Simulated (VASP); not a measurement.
```
CELL_PARAMETERS angstrom
      4.04573     0.00000     0.00000
      0.00000     4.04573     0.00000
      0.00000     0.00000     4.04573
ATOMIC_POSITIONS crystal
  Tl 0.00000 0.00000 0.00000
  Br 0.50000 0.50000 0.50000
```

Method: PBE GGA, VASP's PBE PAW potentials (set 64) (plane waves; VASP). Settings: 480 eV cut-off, 6×6×6 Γ-centred mesh, Gaussian smearing of 0.050 eV, potentials Tl_d Br.

Unless said otherwise, spin-orbit coupling is left out, though it shifts the bands of the heavy elements here.

Each row applies one change to this cell, which was relaxed at other settings and keeps the small stress of the first row; at a fixed cut-off the stress holds a Pulay part, so it need not integrate to ΔE exactly. Stress is in GPa, positive when the cell is compressed; gaps are those on the k-mesh, and 0.00 means metallic.

```
change                             ΔE (meV/atom)         σxx         σyy         σzz  largest shear component, with its sign (GPa)    gap (eV)
---------------------------------  -------------  ----------  ----------  ----------  --------------------------------------------  ----------
none                                         0.0        0.08        0.08        0.08                                          0.00        1.99
uniaxial strain of +2.0 % along y            1.0       -0.14       -0.61       -0.14                                          0.00        1.96
uniaxial strain of -4.0 % along z     (withheld)  (withheld)  (withheld)  (withheld)                                    (withheld)  (withheld)
uniaxial strain of -2.0 % along x            2.0        0.85        0.35        0.35                                          0.00        1.84
isotropic strain of -2.0 %            (withheld)  (withheld)  (withheld)  (withheld)                                    (withheld)  (withheld)
shear strain γ_yz = -4.0 %                   0.9        0.14        0.13        0.13                                          0.22        1.97
```

Task: What belongs in the gaps?

Result: 
- uniaxial strain of -4.0 % along z, ΔE (meV/atom): 7.4
- uniaxial strain of -4.0 % along z, σxx: 0.65
- uniaxial strain of -4.0 % along z, σyy: 0.65
- uniaxial strain of -4.0 % along z, σzz: 1.70
- uniaxial strain of -4.0 % along z, largest shear component, with its sign (GPa): 0.00
- uniaxial strain of -4.0 % along z, gap (eV): 1.69
- isotropic strain of -2.0 %, ΔE (meV/atom): 9.6
- isotropic strain of -2.0 %, σxx: 1.52
- isotropic strain of -2.0 %, σyy: 1.52
- isotropic strain of -2.0 %, σzz: 1.52
- isotropic strain of -2.0 %, largest shear component, with its sign (GPa): 0.00
- isotropic strain of -2.0 %, gap (eV): 1.83

Failed runs are left out, and for metals the shear rows, which the mesh's noise covers.

The compound is TlBr in the CsCl type structure.
